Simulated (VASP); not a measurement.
A convergence study with VASP on InN (space group no. 216 when undisturbed): one setting is varied, all else stays as given below, so the limit is that of these other settings. One atom is moved off its site, so that forces are finite.

```
CELL_PARAMETERS angstrom
      0.00000     2.47755     2.47755
      2.47755     0.00000     2.47755
      2.47755     2.47755     0.00000
ATOMIC_POSITIONS crystal
  In 0.00583 0.00583 0.00583
  N  0.25000 0.25000 0.25000
```

The numbers are results of LDA (Ceperley-Alder, Perdew-Zunger), VASP's LDA PAW potentials (set 64) (plane waves; VASP), not measurements. The tightest run used: 400 eV cut-off, 18×18×18 Γ-centred mesh, Fermi-Dirac smearing of 0.020 eV, potentials In_d N.

The settings run are 2×2×2 mesh; 3×3×3 mesh; 4×4×4 mesh; 5×5×5 mesh; 6×6×6 mesh; 7×7×7 mesh; 8×8×8 mesh; 10×10×10 mesh; 11×11×11 mesh; 12×12×12 mesh; 13×13×13 mesh; 15×15×15 mesh; 16×16×16 mesh; 18×18×18 mesh. From which on does the stress (every component) stay within 0.5 GPa of the tightest run?

From 4×4×4 mesh on: it is off by 0.41 there and by no more than 0.5 in any finer run, while 3×3×3 mesh is off by 1.20.
```tsv
setting	E (eV/atom)	pressure (GPa)	largest force (eV/Å)	irreducible k-points	difference judged (GPa)
2×2×2 mesh	-5.5023	1.40	0.545	4	4.45
3×3×3 mesh	-6.0415	-1.85	0.537	6	1.20
4×4×4 mesh	-6.1386	-2.64	0.544	13	0.41
5×5×5 mesh	-6.1588	-2.93	0.548	19	0.13
6×6×6 mesh	-6.1648	-2.97	0.550	32	0.08
7×7×7 mesh	-6.1660	-3.04	0.550	44	0.01
8×8×8 mesh	-6.1667	-3.05	0.551	65	0.01
10×10×10 mesh	-6.1670	-3.06	0.552	116	0.01
11×11×11 mesh	-6.1674	-3.05	0.552	146	0.01
12×12×12 mesh	-6.1675	-3.05	0.552	189	0.01
13×13×13 mesh	-6.1674	-3.05	0.552	231	0.00
15×15×15 mesh	-6.1675	-3.05	0.552	344	0.00
16×16×16 mesh	-6.1676	-3.05	0.552	417	0.01
18×18×18 mesh	-6.1675	-3.05	0.552	580	0.00
```

Left out are rungs that failed or repeat a setting and relaxations that didn't move; long series are thinned to 24 rows.

The structure is a typed InN crystal (space group no. 216). The cell was not relaxed at this level, it is distorted from the ideal structure.
